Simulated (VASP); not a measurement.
# BePd (Fm-3m) in VASP: notebook

The runs below take BePd through single point, with PBEsol, revPBE.

All numbers are computed with VASP 6.6.1; they aren't measurements. Logs are shortened: lines on timing, memory, paths and dates and some standing lists are left out, and cuts for length are marked.

**1. The cell of the first run**

It takes space group Fm-3m (No. 225, cubic). The conventional cell has a = 4.405 Å, b = 4.405 Å, c = 4.405 Å, α = 90.00°, β = 90.00°, γ = 90.00°. Within 2.9 Å of Be (site symmetry m-3m) lie 6 Pd at 2.20 Å. Pd (site symmetry m-3m) has 6 Be at 2.20 Å within 2.9 Å.

**2. Single point, PBEsol**

Input file INCAR:

```
  PREC = Accurate
  ENCUT = 600
  EDIFF = 1E-6
  ISMEAR = -1
  SIGMA = 0.1
  LREAL = False
  LASPH = True
  NELM = 120
  ALGO = Normal
  ISIF = 2
  LWAVE = False
  LCHARG = True
  GGA = PS
  LELF = True
  LVHAR = True
  NBANDS = 13
  GGA_COMPAT = False
```

Input file KPOINTS:

```
regular mesh
0
Gamma
  7 7 7
```

Input file POSCAR:

```
BePd
1.0
    0.0000000000      2.2024629200      2.2024629200
    2.2024629200      0.0000000000      2.2024629200
    2.2024629200      2.2024629200      0.0000000000
Be Pd
1 1
Direct
    0.0000000000      0.0000000000      0.0000000000
    0.5000000000      0.5000000000      0.5000000000
```

Potentials or basis: VASP PAW PBE potentials, release 64 (Be, Pd).

Started as:

```bash
cat potpaw_PBE.64/Be/POTCAR potpaw_PBE.64/Pd/POTCAR > POTCAR
mpirun -np 1 vasp_std > vasp.out
```

OUTCAR:

```text
PREC = Accurate
   ENCUT = 600
   EDIFF = 1E-6
   ISMEAR = -1
   LREAL = False
   LASPH = True
   NELM = 120
   ISIF = 2
   GGA = PS

 ion  position               nearest neighbor table
   1  0.000  0.000  0.000-   2 2.20   2 2.20   2 2.20   2 2.20   2 2.20   2 2.20
   2  0.500  0.500  0.500-   1 2.20   1 2.20   1 2.20   1 2.20   1 2.20   1 2.20

  LATTYP: Found a face centered cubic cell.
 ALAT       =     4.4049258400

  Lattice vectors:

 A1 = (   0.0000000000,   2.2024629200,   2.2024629200)
 A2 = (   2.2024629200,   0.0000000000,   2.2024629200)
 A3 = (   2.2024629200,   2.2024629200,   0.0000000000)

Analysis of symmetry for initial positions (statically):
=====================================================================
 Subroutine PRICEL returns:
 Original cell was already a primitive cell.

 Routine SETGRP: Setting up the symmetry group for a
 face centered cubic supercell.

 Subroutine GETGRP returns: Found 48 space group operations
 (whereof 48 operations were pure point group operations)
 out of a pool of 48 trial point group operations.

The static configuration has the point symmetry O_h .

Analysis of symmetry for dynamics (positions and initial velocities):
=====================================================================
 Subroutine PRICEL returns:
 Original cell was already a primitive cell.

 Routine SETGRP: Setting up the symmetry group for a
 face centered cubic supercell.

 Subroutine GETGRP returns: Found 48 space group operations
 (whereof 48 operations were pure point group operations)
 out of a pool of 48 trial point group operations.

The dynamic configuration has the point symmetry O_h .

 Subroutine INISYM returns: Found 48 space group operations
 (whereof 48 operations are pure point group operations),
 and found     1 'primitive' translations

----------------------------------------------------------------------------------------

                                     Primitive cell

  volume of cell :      21.3676

  direct lattice vectors                    reciprocal lattice vectors
     0.000000000  2.202462920  2.202462920    -0.227018578  0.227018578  0.227018578
     2.202462920  0.000000000  2.202462920     0.227018578 -0.227018578  0.227018578
     2.202462920  2.202462920  0.000000000     0.227018578  0.227018578 -0.227018578

  length of vectors
     3.114752932  3.114752932  3.114752932     0.393207711  0.393207711  0.393207711

  position of ions in fractional coordinates (direct lattice)
     0.000000000  0.000000000  0.000000000
     0.500000000  0.500000000  0.500000000

  ion indices of the primitive-cell ions
   primitive index   ion index
                 1           1
                 2           2

----------------------------------------------------------------------------------------

 KPOINTS: regular mesh

Automatic generation of k-mesh.
 Grid dimensions read from file:
 generate k-points for:    7    7    7

 Generating k-lattice:

  Cartesian coordinates                     Fractional coordinates (reciprocal lattice)
    -0.032431225  0.032431225  0.032431225     0.142857143  0.000000000  0.000000000
     0.032431225 -0.032431225  0.032431225     0.000000000  0.142857143  0.000000000
     0.032431225  0.032431225 -0.032431225     0.000000000  0.000000000  0.142857143

  Length of vectors
     0.056172530  0.056172530  0.056172530

  Shift w.r.t. Gamma in fractional coordinates (k-lattice)
     0.000000000  0.000000000  0.000000000

 Subroutine IBZKPT returns following result:
 ===========================================

 Found     20 irreducible k-points:

 Following reciprocal coordinates:
            Coordinates               Weight
  0.000000  0.000000  0.000000      1.000000
  0.142857  0.000000  0.000000      8.000000
  0.285714  0.000000  0.000000      8.000000
  0.428571  0.000000  0.000000      8.000000
  0.142857  0.142857  0.000000      6.000000
  0.285714  0.142857  0.000000     24.000000
[... 12 lines left out ...]
 -0.428571  0.428571  0.142857     24.000000
 -0.285714  0.428571  0.142857     24.000000
   k-points           NKPTS =     20   k-points in BZ     NKDIM =     20   number of bands    NBANDS=     13
   number of dos      NEDOS =    301   number of ions     NIONS =      2
   total plane-waves  NPLWV =  21952
   dimension x,y,z NGX =    28 NGY =   28 NGZ =   28
   dimension x,y,z NGXF=    56 NGYF=   56 NGZF=   56
   ions per type =               1   1
   NGX,Y,Z   is equivalent  to a cutoff of  14.94, 14.94, 14.94 a.u.
   NGXF,Y,Z  is equivalent  to a cutoff of  29.89, 29.89, 29.89 a.u.
 SYSTEM =  unknown system
   PREC   = accura    normal or accurate (medium, high low for compatibility)
   ISTART =      0    job   : 0-new  1-cont  2-samecut
   ICHARG =      2    charge: 1-file 2-atom 10-const
   ISPIN  =      1    spin polarized calculation?
   LNONCOLLINEAR =      F non collinear calculations
   LSORBIT =      F    spin-orbit coupling
   LASPH  =      T    aspherical Exc in radial PAW
   ENCUT  =  600.0 eV  44.10 Ry    6.64 a.u.   6.22  6.22  6.22*2*pi/ulx,y,z
   NELM   =    120;   NELMIN=  2; NELMDL= -5     # of ELM steps
   EDIFF  = 0.1E-05   stopping-criterion for ELM
   LREAL  =      F    real-space projection
   EDIFFG = 0.1E-04   stopping-criterion for IOM
   NSW    =      0    number of steps for IOM
   IBRION =     -1    ionic relax: 0-MD 1-quasi-New 2-CG
   NFREE  =      0    steps in history (QN), initial steepest desc. (CG)
   ISIF   =      2    stress and relaxation
   ISYM   =      2    0-nonsym 1-usesym 2-fastsym
   POTIM  = 0.5000    time-step for ionic-motion
   TEBEG  =    0.0;   TEEND  =   0.0 temperature during run
   PSTRESS=    0.0 pullay stress
   NELECT =      12.0000    total number of electrons
   NUPDOWN=      -1.0000    fix difference up-down
   EMIN   =  10.00;   EMAX   =-10.00  energy-range for DOS
   EFERMI =   0.00;   METHOD = LEGACY
   ISMEAR =    -1;   SIGMA  =   0.10  broadening in eV -4-tet -1-fermi 0-gaus
   EFERMI_NEDOS =   21; number of points for ismear=-14 and -15
   IALGO  =     38    algorithm
   IMIX   =      4    mixing-type and parameters
     AMIX     =   0.40;   BMIX     =  1.00
     AMIX_MAG =   1.60;   BMIX_MAG =  1.00
  volume/ion in A,a.u.               =      10.68        72.10
  Fermi-wavevector in a.u.,A,eV,Ry     =   1.350672  2.552400 24.821319  1.824316
  Thomas-Fermi vector in A             =   2.478157
   LORBIT       =      0    0 simple, 1 ext, 2 COOP (PROOUT), +10 PAW based schemes
   GGA     = PS    functional components
   LHFCALC =     F    Hartree Fock is set to
   AEXX    =    0.0000 exact exchange contribution
   IVDW    =     0    specifies the selected vdW correction
   LEPSILON=     F    determine dielectric tensor
   LRPA    =     F    only Hartree local field effects (RPA)
 non-spin polarized calculation
  energy-cutoff  :      600.00
  volume of cell :       21.37
 maximum number of plane-waves:       725
 NGX is ok and might be reduce to    28
   NGX = 13   NGY = 13   NGZ = 13

 number of electron      11.9999999 magnetization

 Free energy of the ion-electron system (eV)
  ---------------------------------------------------
  ext. energy  EPLUGINS =         0.00000000
  ---------------------------------------------------
  free energy    TOTEN  =       -10.22738527 eV

  energy without entropy =      -10.20148703  energy(sigma->0) =      -10.21443615

 E-fermi :  10.3709     XC(G=0): -12.6665

 val. band max:       10.3690767879   @ k =  -0.4286   0.2857   0.0000
 cond. band min:      10.4373963664   @ k =  -0.2857   0.4286   0.1429
 fundamental gap:      0.0683195785
 Fermi energy:        10.3709413594

 k-point     1 :       0.0000    0.0000    0.0000
  band No.  band energies     occupation
      1       0.4580      2.00000
      2       5.9313      2.00000
      3       5.9313      2.00000
      4       5.9313      2.00000
      5       6.4987      2.00000
      6       6.4987      2.00000
      7      16.5824      0.00000
      8      16.5824      0.00000
      9      16.5824      0.00000
     10      22.8001      0.00000
     11      29.0191      0.00000
     12      29.0191      0.00000
     13      29.0191      0.00000

 k-point     2 :       0.1429    0.0000    0.0000
  band No.  band energies     occupation
      1       0.9282      2.00000
      2       5.7049      2.00000
      3       5.9418      2.00000
      4       5.9418      2.00000
      5       6.4090      2.00000
      6       6.4090      2.00000
      7      15.9181      0.00000
      8      17.2853      0.00000
      9      17.2853      0.00000
     10      22.7007      0.00000
     11      27.9545      0.00000
     12      27.9545      0.00000
     13      28.0522      0.00000

 k-point     3 :       0.2857    0.0000    0.0000
  band No.  band energies     occupation
      1       2.0785      2.00000
      2       5.3989      2.00000
      3       5.3989      2.00000
      4       5.4764      2.00000
      5       6.9317      2.00000
      6       6.9317      2.00000
      7      13.7936      0.00000
      8      18.8676      0.00000
      9      18.8676      0.00000
     10      21.8981      0.00000
     11      25.1805      0.00000
     12      25.1805      0.00000
     13      28.6772      0.00000

 k-point     4 :       0.4286    0.0000    0.0000
  band No.  band energies     occupation
      1       2.8804      2.00000
      2       4.9670      2.00000
      3       4.9670      2.00000
      4       6.2545      2.00000
      5       7.4903      2.00000
      6       7.4903      2.00000
      7      11.0766      0.00172
      8      20.3935      0.00000
      9      20.3935      0.00000
     10      21.3422      0.00000
     11      22.8798      0.00000
     12      22.8798      0.00000
     13      30.2916      0.00000

 k-point     5 :       0.1429    0.1429    0.0000
  band No.  band energies     occupation
      1       1.0936      2.00000
      2       5.6176      2.00000
      3       5.8026      2.00000
      4       6.1467      2.00000
      5       6.1467      2.00000
      6       6.6328      2.00000
      7      16.3123      0.00000
      8      16.3123      0.00000
      9      17.8467      0.00000
     10      22.8751      0.00000
     11      27.3548      0.00000
     12      27.6275      0.00000
     13      27.6275      0.00000
[... 193 lines left out ...]
 k-point    18 :      -0.4286    0.2857    0.1429
  band No.  band energies     occupation
      1       3.9424      2.00000
      2       4.3811      2.00000
      3       5.2464      2.00000
      4       5.6652      2.00000
      5       7.5001      2.00000
      6       9.0383      2.00000
      7      11.4265      0.00005
      8      15.1590      0.00000
      9      17.2426      0.00000
     10      23.4609      0.00000
     11      24.2044      0.00000
     12      26.6190      0.00000
     13      28.8238      0.00000

 k-point    19 :      -0.4286    0.4286    0.1429
  band No.  band energies     occupation
      1       3.5832      2.00000
      2       4.6815      2.00000
      3       5.4674      2.00000
      4       6.3918      2.00000
      5       7.7939      2.00000
      6       9.1135      1.99999
      7      12.5114      0.00000
      8      12.7977      0.00000
      9      15.2719      0.00000
     10      23.6258      0.00000
     11      24.0724      0.00000
     12      27.3395      0.00000
     13      31.5187      0.00000

 k-point    20 :      -0.2857    0.4286    0.1429
  band No.  band energies     occupation
      1       3.9474      2.00000
      2       4.7426      2.00000
      3       5.2810      2.00000
      4       5.7705      2.00000
      5       7.8176      2.00000
      6      10.4374      0.67944
      7      10.9878      0.00418
      8      13.1814      0.00000
      9      15.3509      0.00000
     10      23.8339      0.00000
     11      25.9069      0.00000
     12      26.1665      0.00000
     13      29.8487      0.00000

------------------------ aborting loop because EDIFF is reached ----------------------------------------

  FORCE on cell =-STRESS in cart. coord.  units (eV):
  Direction    XX          YY          ZZ          XY          YZ          ZX
  --------------------------------------------------------------------------------------
  -------------------------------------------------------------------------------------
  Total        2.9196769      2.9196769      2.9196769      0.0000000      0.0000000     -0.0000000
  in kB      218.9220805    218.9220805    218.9220805      0.0000000      0.0000000     -0.0000000
  external PRESSURE =     218.9220805 kB  Pullay stress =       0.0000000 kB

 VOLUME and BASIS-vectors are now :
 -----------------------------------------------------------------------------
  energy-cutoff  :      600.00
  volume of cell :       21.37
      direct lattice vectors                 reciprocal lattice vectors
     0.000000000  2.202462920  2.202462920    -0.227018578  0.227018578  0.227018578
     2.202462920  0.000000000  2.202462920     0.227018578 -0.227018578  0.227018578
     2.202462920  2.202462920  0.000000000     0.227018578  0.227018578 -0.227018578

 POSITION                                       TOTAL-FORCE (eV/Angst)
 -----------------------------------------------------------------------------------
      0.00000      0.00000      0.00000        -0.000000      0.000000      0.000000
      2.20246      2.20246      2.20246         0.000000     -0.000000     -0.000000
 -----------------------------------------------------------------------------------
    total drift:                                0.000000      0.000000      0.000000

  FREE ENERGIE OF THE ION-ELECTRON SYSTEM (eV)
  ---------------------------------------------------
  free  energy   TOTEN  =       -10.2273852685 eV

  energy  without entropy=      -10.2014870337  energy(sigma->0) =      -10.21443615
```

It took 5.3 s on 1 thread of Intel Xeon 6975P-C (Granite Rapids), shared host; peak memory 0.16 GiB.

Results:

```yaml
Free_energy: -10.2274 eV
Pressure: 21.9 GPa
Band_gap_on_the_k_mesh: zero (band 6 reaches 10.44 eV, above the bottom of band 7 at 10.37 eV)
```

Caveat: the PAW data sets were made with another functional, which shifts forces and pressure a little.

**3. Single point, revPBE**

Input file INCAR:

```
PREC = Accurate
ENCUT = 600
EDIFF = 1E-6
ISMEAR = -1
SIGMA = 0.1
LREAL = False
LASPH = True
NELM = 120
ALGO = Normal
ISIF = 2
LWAVE = False
LCHARG = False
GGA = RE
NBANDS = 13
GGA_COMPAT = False
```

Input file KPOINTS:

```
Automatic mesh
0
Gamma
  7 7 7
```

POSCAR is that of step 2.

Potentials or basis: VASP PAW PBE potentials, release 64 (Be, Pd).

Started as:

```bash
cat potpaw_PBE.64/Be/POTCAR potpaw_PBE.64/Pd/POTCAR > POTCAR
mpirun -np 1 vasp_std > vasp.out
```

It took 4.8 s on 1 thread of Intel Xeon 6975P-C (Granite Rapids), shared host; peak memory 0.15 GiB.

Results (log left out):

```
Free energy            : -8.4273 eV
Pressure               : 31.1 GPa
Band gap on the k mesh : zero (band 6 reaches 10.67 eV, above the bottom of band 7 at 10.60 eV)
```

Levels at points of the mesh, in eV from the Fermi level:
```tsv
k point	band 3	band 4	band 5	band 6	band 7	band 8	band 9	band 10
(0.00, 0.00, 0.00)	-4.47	-4.47	-3.91	-3.91	6.22	6.22	6.22	12.43
```

Caveat: the PAW data sets were made with another functional, which shifts forces and pressure a little.
